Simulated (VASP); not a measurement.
A convergence study with VASP on CeO₂ (fluorite): one setting is varied, all else stays as given below, so the limit is that of these other settings. ε∞ is the independent-particle value.

```yaml
crystal:
  lattice:
    - [0.00000, 2.70500, 2.70500]
    - [2.70500, 0.00000, 2.70500]
    - [2.70500, 2.70500, 0.00000]
  atoms:
    - { symbol: Ce, position: [0.00000, 0.00000, 0.00000] }
    - { symbol: O, position: [0.25000, 0.25000, 0.25000] }
    - { symbol: O, position: [0.75000, 0.75000, 0.75000] }
```

These are PBE GGA, VASP's PBE PAW potentials (set 64) (plane waves; VASP) values and carry that method's errors. The tightest run used: 700 eV cut-off, 6×6×6 Γ-centred mesh, Gaussian smearing of 0.050 eV, potentials Ce O.

Problem. The settings run are NBANDS = 13; NBANDS = 14; NBANDS = 16; NBANDS = 20; NBANDS = 28; NBANDS = 44; NBANDS = 76; NBANDS = 140. From which on does the mean ε∞ stay within 0.3  of the tightest run?

Solution. From NBANDS = 28 on: it is off by 0.28 there and by no more than 0.3 in any finer run, while NBANDS = 20 is off by 2.15.
| setting | mean ε∞ | bands | difference judged () |
|---|---|---|---|
| NBANDS = 13 | 2.15 | 13 | 5.82 |
| NBANDS = 14 | 2.79 | 14 | 5.19 |
| NBANDS = 16 | 3.93 | 16 | 4.04 |
| NBANDS = 20 | 5.83 | 20 | 2.15 |
| NBANDS = 28 | 7.70 | 28 | 0.28 |
| NBANDS = 44 | 7.94 | 44 | 0.04 |
| NBANDS = 76 | 7.97 | 76 | 0.01 |
| NBANDS = 140 | 7.98 | 140 | 0.00 |

The compound is CeO2 in the fluorite structure. The cell was not relaxed at this level. The run is not spin-polarised, so no magnetic state was tried.
